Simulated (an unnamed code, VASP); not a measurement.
## Cross-check of HfTe2 between VASP and the unnamed code

Wanted: the spread between two codes on one cell, functional and k mesh. The cell is taken from a series of runs on this material, whose earlier steps may have relaxed, scaled, displaced or heated it; both programs get it as it stands.

Main program and level: unnamed code; plane waves, with VASP 6.6.1 beside it; PBEsol.

## Step 1: Set-up

The cell holds 3 atoms: 1 Hf and 2 Te. Its edges and angles: a = 3.958 Å, b = 3.900 Å, c = 30.424 Å, α = 90.0°, β = 90.0°, γ = 120.5°. Vacuum lies along c.

Coordinates:

```cif
data_structure
_symmetry_space_group_name_H-M 'P 1'
_symmetry_Int_Tables_number 1
_cell_length_a 3.9579
_cell_length_b 3.8998
_cell_length_c 30.4240
_cell_angle_alpha 90.000
_cell_angle_beta 90.000
_cell_angle_gamma 120.494
_cell_volume 404.65
loop_
_atom_site_label
_atom_site_type_symbol
_atom_site_fract_x
_atom_site_fract_y
_atom_site_fract_z
_atom_site_occupancy
Hf1 Hf 0.00000 0.00000 0.32869 1
Te2 Te 0.33526 0.67053 0.38663 1
Te3 Te 0.66474 0.32947 0.27074 1
```

## Step 2: VASP: zone-centre phonons, PBEsol

Second derivatives magnify differences that forces hide, and they need a tight electronic threshold.

Lines of VASP's logs that name or quote its potential files are left out.

Contents of INCAR:

```
SYSTEM = HfTe2
PREC = Accurate
ENCUT = 500
EDIFF = 1E-08
NELM = 120
ISMEAR = 1
SIGMA = 0.2
LREAL = .FALSE.
ALGO = Normal
GGA = PS
NBANDS = 17
LASPH = .TRUE.
LORBIT = 11
LWAVE = .FALSE.
LCHARG = .FALSE.
ISIF = 2
IBRION = 8
GGA_COMPAT = .FALSE.
NELMDL = -8
KPAR = 2
```

Contents of POSCAR:

```
HfTe2
1.0
    3.9578900609      0.0000000000      0.0000000000
   -1.9789450305      3.3604248414      0.0000000000
    0.0000000000      0.0000000000     30.4240000000
Hf Te
1 2
Direct
    0.0000000000      0.0000000000      0.3286878780
    0.3352641519      0.6705283037      0.3866326488
    0.6647358482      0.3294716963      0.2707431072
```

Contents of KPOINTS:

```
Automatic mesh
0
Gamma
12 12 1
0 0 0
```

The projector-augmented-wave data sets are Hf_pv and Te (PBE family, release 64).

Command:

```sh
> mpirun -np 2 vasp_std
```

Numbers of over 12 decimals in the logs are rounded to 6 here.

The log of the run:

```text
[banner, memory and clock lines left out]
running    2 mpi-ranks, on    1 nodes
 distrk:  each k-point on    1 cores,    2 groups
 distr:  one band on    1 cores,    1 groups

 POSCAR found type information on POSCAR HfTe
 POSCAR found :  2 types and       3 ions
|                                                                             |
|               ----> ADVICE to this user running VASP <----                  |
|                                                                             |
|     You enforced a specific xc type in the INCAR file but a different       |
|     [... a line on the potential file left out ...]
|     I HOPE YOU KNOW WHAT YOU ARE DOING!                                     |
|                                                                             |

 LDA part: xc-table for (Slater+PW92), standard interpolation
 POSCAR, INCAR and KPOINTS ok, starting setup
 FFT: planning ... GRIDC
 FFT: planning ... GRID_SOFT
 FFT: planning ... GRID
 WAVECAR not read
 entering main loop
       N       E                     dE             d eps       ncg     rms          rms(c)
DAV:   1     0.940307598951E+02    0.94031E+02   -0.84074E+03  1822   0.856E+02
DAV:   2    -0.112486195879E+02   -0.10528E+03   -0.10319E+03  1942   0.150E+02
DAV:   3    -0.205774242933E+02   -0.93288E+01   -0.92976E+01  2133   0.441E+01
DAV:   4    -0.208209789617E+02   -0.24355E+00   -0.24327E+00  2387   0.795E+00
DAV:   5    -0.208236692396E+02   -0.26903E-02   -0.26898E-02  2353   0.889E-01
DAV:   6    -0.208237440213E+02   -0.74782E-04   -0.74780E-04  2372   0.102E-01
DAV:   7    -0.208237453510E+02   -0.13297E-05   -0.13297E-05  2386   0.150E-02
DAV:   8    -0.208237453904E+02   -0.39429E-07   -0.39574E-07  2387   0.196E-03    0.441E+01
DAV:   9    -0.199896762458E+02    0.83407E+00   -0.27396E+00  1619   0.712E+00    0.310E+01
DAV:  10    -0.199219722476E+02    0.67704E-01   -0.15274E+00  1867   0.630E+00    0.920E+00
DAV:  11    -0.198616946377E+02    0.60278E-01   -0.26869E-01  1787   0.250E+00    0.849E-01
DAV:  12    -0.198593558051E+02    0.23388E-02   -0.28380E-02  2126   0.849E-01    0.784E-01
DAV:  13    -0.198588552790E+02    0.50053E-03   -0.51287E-03  1957   0.353E-01    0.288E-01
DAV:  14    -0.198588723784E+02   -0.17099E-04   -0.43974E-04  1946   0.105E-01    0.134E-01
[...]
DAV:  23    -0.198595530098E+02   -0.64460E-05   -0.96986E-08  1845   0.715E-04    0.536E-04
DAV:  24    -0.198595586320E+02   -0.56223E-05   -0.19693E-07  1714   0.869E-04    0.402E-04
DAV:  25    -0.198595608121E+02   -0.21800E-05   -0.32992E-08  1797   0.494E-04    0.243E-04
DAV:  26    -0.198595616315E+02   -0.81945E-06   -0.13009E-08  1488   0.246E-04    0.366E-04
DAV:  27    -0.198595619401E+02   -0.30857E-06   -0.18507E-09  1576   0.154E-04    0.295E-05
DAV:  28    -0.198595619872E+02   -0.47062E-07    0.44838E-10  1655   0.519E-05    0.419E-05
DAV:  29    -0.198595620186E+02   -0.31396E-07    0.54765E-10  1373   0.336E-05    0.333E-05
DAV:  30    -0.198595620218E+02   -0.32176E-08    0.69215E-10  1304   0.119E-05
   1 F= -.19859562E+02 E0= -.19858437E+02  d E =-.337534E-02
 Linear response reoptimize wavefunctions to high precision
DAV:   1    -0.198595620246E+02   -0.28194E-08    0.68477E-10  1286   0.819E-06
DAV:   2    -0.198595620246E+02    0.14552E-10    0.69625E-10   906   0.332E-06
 Linear response DOF=           6
 Linear response progress:
  Degree of freedom:   1/  6
       N       E                     dE             d eps       ncg     rms          rms(c)
RMM:   1    -0.215935597140E+00   -0.21594E+00    0.47791E+00  1602   0.132E+01
RMM:   2    -0.224894760955E+00   -0.89592E-02   -0.40370E-02  2248   0.127E+00    0.437E-01
RMM:   3    -0.224526764979E+00    0.36800E-03   -0.22776E-03  3123   0.231E-01    0.134E-01
RMM:   4    -0.224236609155E+00    0.29016E-03   -0.20800E-04  3173   0.690E-02    0.114E-01
RMM:   5    -0.223902334280E+00    0.33427E-03   -0.45805E-05  2926   0.421E-02    0.972E-03
RMM:   6    -0.223870847451E+00    0.31487E-04   -0.55613E-06  3406   0.128E-02    0.261E-03
RMM:   7    -0.223877252269E+00   -0.64048E-05   -0.74158E-07  3100   0.417E-03    0.399E-03
RMM:   8    -0.223876716844E+00    0.53542E-06    0.19337E-06  3377   0.146E-03    0.203E-03
RMM:   9    -0.223875912720E+00    0.80412E-06    0.14277E-06  3335   0.596E-04    0.462E-04
RMM:  10    -0.223875702693E+00    0.21003E-06    0.83094E-07  3444   0.257E-04    0.336E-04
RMM:  11    -0.223875697917E+00    0.47754E-08    0.51292E-07  3536   0.119E-04    0.279E-04
RMM:  12    -0.223875725632E+00   -0.27715E-07    0.35365E-07  3411   0.664E-05    0.193E-04
RMM:  13    -0.223875578916E+00    0.14672E-06    0.21569E-07  3132   0.502E-05    0.218E-04
RMM:  14    -0.223875397037E+00    0.18188E-06    0.11138E-07  3389   0.429E-05    0.260E-04
RMM:  15    -0.223875395288E+00    0.17490E-08    0.74968E-08  3178   0.252E-05    0.193E-04
 first order change of Fermi-energy   0.12063E-02
 force on displaced ion       1 direction 1 :  -3.852   0.000   0.000
 Linear response progress:
  Degree of freedom:   2/  6
       N       E                     dE             d eps       ncg     rms          rms(c)
RMM:   1    -0.215290639665E+00   -0.21529E+00    0.47935E+00  1578   0.132E+01
RMM:   2    -0.224390449191E+00   -0.90998E-02   -0.39933E-02  2245   0.126E+00    0.439E-01
[...]
RMM:   4    -0.267235443949E+00    0.32869E-03   -0.30789E-04  3323   0.857E-02    0.150E-01
RMM:   5    -0.266845392540E+00    0.39005E-03   -0.10364E-04  2991   0.546E-02    0.254E-02
RMM:   6    -0.266798422502E+00    0.46970E-04   -0.22443E-05  3357   0.211E-02    0.976E-03
RMM:   7    -0.266808538588E+00   -0.10116E-04   -0.76598E-06  3290   0.809E-03    0.646E-03
RMM:   8    -0.266825929302E+00   -0.17391E-04    0.96829E-06  3275   0.628E-03    0.190E-03
RMM:   9    -0.266824999627E+00    0.92968E-06    0.10452E-05  3177   0.288E-03    0.119E-03
RMM:  10    -0.266823646150E+00    0.13535E-05    0.70114E-06  3086   0.200E-03    0.694E-04
RMM:  11    -0.266823988964E+00   -0.34281E-06    0.36223E-06  3390   0.107E-03    0.526E-04
RMM:  12    -0.266823515157E+00    0.47381E-06    0.32144E-06  3027   0.691E-04    0.225E-04
RMM:  13    -0.266822905543E+00    0.60961E-06    0.23136E-06  3041   0.550E-04    0.211E-04
RMM:  14    -0.266823064804E+00   -0.15926E-06    0.12254E-06  3118   0.302E-04    0.102E-04
RMM:  15    -0.266823007978E+00    0.56826E-07    0.92512E-07  3051   0.203E-04    0.112E-04
RMM:  16    -0.266822977530E+00    0.30448E-07    0.54191E-07  3145   0.150E-04    0.260E-05
RMM:  17    -0.266822956300E+00    0.21230E-07    0.29222E-07  3169   0.113E-04    0.736E-05
RMM:  18    -0.266822945048E+00    0.11252E-07    0.22003E-07  3246   0.745E-05    0.428E-05
RMM:  19    -0.266822943974E+00    0.10738E-08    0.10751E-07  3198   0.530E-05    0.229E-05
RMM:  20    -0.266822930922E+00    0.13053E-07    0.85640E-08  3260   0.377E-05    0.196E-05
RMM:  21    -0.266822924666E+00    0.62553E-08    0.61757E-08  3358   0.279E-05    0.626E-06
 first order change of Fermi-energy  -0.19609E-03
 force on displaced ion       1 direction 3 :   0.000  -0.300 -12.391
 Linear response progress:
  Degree of freedom:   4/  6
       N       E                     dE             d eps       ncg     rms          rms(c)
RMM:   1    -0.431940889818E-01   -0.43194E-01    0.48462E-02  6161   0.103E+00
RMM:   2    -0.439438873503E-01   -0.74980E-03   -0.23423E-03  4756   0.251E-01    0.282E-01
RMM:   3    -0.440456435098E-01   -0.10176E-03   -0.28953E-04  4452   0.924E-02    0.177E-01
RMM:   4    -0.442422102681E-01   -0.19657E-03   -0.92329E-05  4393   0.528E-02    0.120E-02
RMM:   5    -0.442283320532E-01    0.13878E-04   -0.57784E-06  4650   0.138E-02    0.695E-03
RMM:   6    -0.442147497080E-01    0.13582E-04   -0.93636E-07  4614   0.549E-03    0.283E-03
RMM:   7    -0.442139541891E-01    0.79552E-06   -0.86938E-08  4938   0.158E-03    0.209E-03
RMM:   8    -0.442125693811E-01    0.13848E-05   -0.13982E-08  4704   0.573E-04    0.624E-04
RMM:   9    -0.442129144935E-01   -0.34511E-06   -0.32788E-08  4945   0.209E-04    0.317E-04
RMM:  10    -0.442129310739E-01   -0.16580E-07    0.31235E-09  4950   0.804E-05    0.691E-05
RMM:  11    -0.442129175238E-01    0.13550E-07    0.20880E-08  5024   0.308E-05    0.265E-05
RMM:  12    -0.442128888397E-01    0.28684E-07    0.62310E-09  4691   0.178E-05    0.339E-06
RMM:  13    -0.442128853162E-01    0.35235E-08    0.39960E-09  5045   0.120E-05    0.110E-06
 first order change of Fermi-energy  -0.66769E-03
 force on displaced ion       2 direction 1 :  -3.365   0.003  -0.001
 Linear response progress:
  Degree of freedom:   5/  6
       N       E                     dE             d eps       ncg     rms          rms(c)
RMM:   1    -0.428378870032E-01   -0.42838E-01    0.46498E-02  3565   0.102E+00
RMM:   2    -0.435417656918E-01   -0.70388E-03   -0.22822E-03  2753   0.247E-01    0.277E-01
RMM:   3    -0.436414478239E-01   -0.99682E-04   -0.27318E-04  2557   0.900E-02    0.173E-01
RMM:   4    -0.438334002705E-01   -0.19195E-03   -0.89011E-05  2553   0.521E-02    0.126E-02
RMM:   5    -0.438208123870E-01    0.12588E-04   -0.55199E-06  2698   0.135E-02    0.712E-03
RMM:   6    -0.438080072945E-01    0.12805E-04   -0.92317E-07  2700   0.535E-03    0.313E-03
RMM:   7    -0.438068427749E-01    0.11645E-05   -0.70862E-08  2900   0.148E-03    0.231E-03
RMM:   8    -0.438056847457E-01    0.11580E-05   -0.11665E-08  2850   0.574E-04    0.706E-04
RMM:   9    -0.438056346124E-01    0.50133E-07   -0.11671E-08  2891   0.182E-04    0.248E-04
RMM:  10    -0.438058003519E-01   -0.16574E-06   -0.27370E-08  2770   0.897E-05    0.841E-05
RMM:  11    -0.438057682157E-01    0.32136E-07    0.19799E-08  2844   0.392E-05    0.301E-05
RMM:  12    -0.438057444247E-01    0.23791E-07   -0.24375E-09  2764   0.223E-05    0.797E-06
RMM:  13    -0.438057409210E-01    0.35037E-08   -0.80179E-09  2613   0.179E-05    0.918E-06
 first order change of Fermi-energy  -0.34730E-01
 force on displaced ion       2 direction 2 :   0.000  -3.309  -0.150
 Linear response progress:
  Degree of freedom:   6/  6
       N       E                     dE             d eps       ncg     rms          rms(c)
RMM:   1    -0.778167250806E-01   -0.77817E-01    0.66474E-02  3587   0.107E+00
RMM:   2    -0.778246619969E-01   -0.79369E-05   -0.24122E-03  2802   0.253E-01    0.432E-01
RMM:   3    -0.777348388854E-01    0.89823E-04   -0.40355E-04  2550   0.100E-01    0.245E-01
RMM:   4    -0.777684189949E-01   -0.33580E-04   -0.81157E-05  2590   0.453E-02    0.577E-02
RMM:   5    -0.777698538417E-01   -0.14348E-05   -0.15006E-05  2549   0.199E-02    0.131E-02
RMM:   6    -0.777566470726E-01    0.13207E-04   -0.15451E-06  2632   0.693E-03    0.751E-03
RMM:   7    -0.777499072259E-01    0.67398E-05   -0.36714E-07  2757   0.319E-03    0.295E-03
RMM:   8    -0.777552935849E-01   -0.53864E-05   -0.16952E-07  2647   0.161E-03    0.255E-03
RMM:   9    -0.777562213632E-01   -0.92778E-06   -0.34437E-08  2744   0.586E-04    0.770E-04
RMM:  10    -0.777557260988E-01    0.49526E-06    0.46467E-09  2691   0.345E-04    0.544E-04
RMM:  11    -0.777566722561E-01   -0.94616E-06   -0.13768E-08  2763   0.282E-04    0.228E-04
RMM:  12    -0.777568306073E-01   -0.15835E-06    0.19879E-08  2733   0.847E-05    0.143E-04
RMM:  13    -0.777575338286E-01   -0.70322E-06   -0.62161E-09  2837   0.250E-04    0.245E-04
RMM:  14    -0.777575622995E-01   -0.28471E-07    0.18463E-08  2823   0.577E-05    0.143E-04
RMM:  15    -0.777576215984E-01   -0.59299E-07    0.19381E-08  2863   0.745E-05    0.161E-05
RMM:  16    -0.777576399401E-01   -0.18342E-07    0.30478E-08  2781   0.259E-05    0.385E-05
RMM:  17    -0.777576318890E-01    0.80511E-08    0.35816E-08  2729   0.360E-05    0.150E-05
 first order change of Fermi-energy   0.12833E+00
 force on displaced ion       2 direction 3 :   0.000  -0.141  -7.693
 Linear response finished
```

OUTCAR, selected parts (step 2):

```text
ion  position               nearest neighbor table
   1  0.000  0.000  0.329-   3 2.86   2 2.86   2 2.87   3 2.87   3 2.87   2 2.87
   2  0.335  0.671  0.387-   1 2.86   1 2.87   1 2.87
   3  0.665  0.329  0.271-   1 2.86   1 2.87   1 2.87

  LATTYP: Found a base centered orthorhombic cell.
 ALAT       =     3.9578900609
 B/A-ratio  =     1.6980890271
 C/A-ratio  =     7.6869239751

 Subroutine GETGRP returns: Found  4 space group operations
 (whereof  2 operations were pure point group operations)

The static configuration has the point symmetry C_1h.
 The point group associated with its full space group is C_2h.

 Found     43 irreducible k-points:

   k-points           NKPTS =     43   k-points in BZ     NKDIM =     43   number of bands    NBANDS=     17

   dimension x,y,z NGX =    30 NGY =   28 NGZ =  224
   dimension x,y,z NGXF=    60 NGYF=   56 NGZF=  448

   ENCUT  =  500.0 eV  36.75 Ry    6.06 a.u.   7.22  7.11 55.47*2*pi/ulx,y,z

   NELECT =      22.0000    total number of electrons

 k-points in reciprocal lattice and weights: Automatic mesh
   0.00000000  0.00000000  0.00000000       0.007
   0.08333333  0.00000000  0.00000000       0.028
   0.16666667  0.00000000  0.00000000       0.028
   0.25000000  0.00000000  0.00000000       0.028
   0.33333333  0.00000000  0.00000000       0.028
   0.41666667  0.00000000  0.00000000       0.028
   0.50000000  0.00000000  0.00000000       0.014
   0.00000000  0.08333333  0.00000000       0.014
   0.08333333  0.08333333  0.00000000       0.028
[...]
0.16666667  0.41666667  0.00000000       0.014
   0.00000000  0.50000000  0.00000000       0.007

 average (electrostatic) potential at core
       1 -45.4951       2 -96.2691       3 -96.2691

  Total       -0.7708563     -0.1727743     -0.0524832      0.0000000     -0.0001771      0.0000000
  in kB       -3.0521775     -0.6840936     -0.2078054      0.0000000     -0.0007013      0.0000000
  external PRESSURE =      -1.3146922 kB  Pullay stress =       0.0000000 kB

  energy-cutoff  :      500.00
  volume of cell :      404.65
      direct lattice vectors                 reciprocal lattice vectors
     3.957890061  0.000000000  0.000000000     0.252659873  0.148790711  0.000000000
    -1.978945031  3.360424841  0.000000000     0.000000000  0.297581421  0.000000000
     0.000000000  0.000000000 30.424000000     0.000000000  0.000000000  0.032868788

 POSITION                                       TOTAL-FORCE (eV/Angst)
 -----------------------------------------------------------------------------------
      0.00000      0.00000     10.00000         0.000000      0.000000      0.000000
      0.00000      2.25326     11.76291         0.000000     -0.000287     -0.012765
      1.97895      1.10716      8.23709        -0.000000      0.000287      0.012765
 -----------------------------------------------------------------------------------
    total drift:                               -0.000000      0.000000      0.000012

 Eigenvectors and eigenvalues of the dynamical matrix
 ----------------------------------------------------

   1 f  =    5.371648 THz    33.751060 2PiTHz  179.178891 cm-1    22.215341 meV
             X         Y         Z           dx          dy          dz
      0.000000  0.000000 10.000000     0.000000   -0.026355   -0.766682
      0.000000  2.253260 11.762912    -0.000000    0.015970    0.453318
      1.978945  1.107165  8.237088    -0.000000    0.015970    0.453318

   2 f  =    4.197011 THz    26.370597 2PiTHz  139.997215 cm-1    17.357435 meV
             X         Y         Z           dx          dy          dz
      0.000000  0.000000 10.000000     0.000000   -0.000000    0.000000
      0.000000  2.253260 11.762912    -0.000000    0.021713    0.706773
      1.978945  1.107165  8.237088     0.000000   -0.021713   -0.706773

   3 f  =    3.032981 THz    19.056782 2PiTHz  101.169359 cm-1    12.543396 meV
             X         Y         Z           dx          dy          dz
      0.000000  0.000000 10.000000     0.000000    0.000000   -0.000000
      0.000000  2.253260 11.762912    -0.707107    0.000000   -0.000000
      1.978945  1.107165  8.237088     0.707107   -0.000000    0.000000

   4 f  =    3.032608 THz    19.054439 2PiTHz  101.156920 cm-1    12.541854 meV
             X         Y         Z           dx          dy          dz
      0.000000  0.000000 10.000000     0.000000    0.000000    0.000000
      0.000000  2.253260 11.762912    -0.000000   -0.706773    0.021713
      1.978945  1.107165  8.237088     0.000000    0.706773   -0.021713

   5 f  =    2.994246 THz    18.813400 2PiTHz   99.877285 cm-1    12.383200 meV
             X         Y         Z           dx          dy          dz
      0.000000  0.000000 10.000000    -0.766988    0.000000   -0.000000
      0.000000  2.253260 11.762912     0.453723   -0.000000    0.000000
      1.978945  1.107165  8.237088     0.453723   -0.000000    0.000000

   6 f  =    2.895614 THz    18.193679 2PiTHz   96.587285 cm-1    11.975292 meV
             X         Y         Z           dx          dy          dz
      0.000000  0.000000 10.000000    -0.000000   -0.765833    0.026802
      0.000000  2.253260 11.762912     0.000000    0.454034   -0.015593
      1.978945  1.107165  8.237088     0.000000    0.454034   -0.015593

   7 f/i=    0.000511 THz     0.003208 2PiTHz    0.017031 cm-1     0.002112 meV
             X         Y         Z           dx          dy          dz
      0.000000  0.000000 10.000000     0.641661   -0.000000    0.000000
      0.000000  2.253260 11.762912     0.542343   -0.000000    0.000000
      1.978945  1.107165  8.237088     0.542343   -0.000000    0.000000

   8 f/i=    0.000752 THz     0.004727 2PiTHz    0.025096 cm-1     0.003111 meV
             X         Y         Z           dx          dy          dz
      0.000000  0.000000 10.000000     0.000000    0.073802   -0.637164
      0.000000  2.253260 11.762912     0.000000    0.062541   -0.538866
      1.978945  1.107165  8.237088     0.000000    0.062541   -0.538866

   9 f/i=    0.004284 THz     0.026918 2PiTHz    0.142902 cm-1     0.017718 meV
             X         Y         Z           dx          dy          dz
      0.000000  0.000000 10.000000     0.000000    0.638246    0.074177
      0.000000  2.253260 11.762912     0.000000    0.538225    0.062319
      1.978945  1.107165  8.237088     0.000000    0.538225    0.062319

 ELASTIC MODULI CONTR FROM IONIC RELAXATION (kBar)
 Direction    XX          YY          ZZ          XY          YZ          ZX
 --------------------------------------------------------------------------------
 XX         -82.0540    -49.4492   -122.5015      0.0000     42.4876     -0.0000
 YY         -49.4492    -81.6200   -121.2968      0.0000    -47.4067      0.0000
 ZZ        -122.5015   -121.2968   -226.3764      0.0000     -3.4547      0.0000
 XY           0.0000      0.0000      0.0000    -17.9945      0.0000     43.8652
 YZ          42.4876    -47.4067     -3.4547      0.0000   -124.8696      0.0000
 ZX          -0.0000      0.0000      0.0000     43.8652      0.0000   -106.9302
 --------------------------------------------------------------------------------
```

Harder data sets than Hf_pv exist (the GW ones), and pressures, volumes and forces can shift noticeably with them.

(Part 1 of 2 ends here.)

[Lines on the potential files, build, host, timing and source positions are cut from VASP's logs without a mark.]

[Logs are printed without paths, hosts, clocks, repeated set-up lines and the standing remarks that a program may print on its own settings, such as how far it seeks lower states.]

[Hosts, paths, dates, database ids (printed as entryN), source tags and the programs' standing remarks are cut or masked in the printed files.]

[VASP runs that did not converge can be left out without a line of their own.]
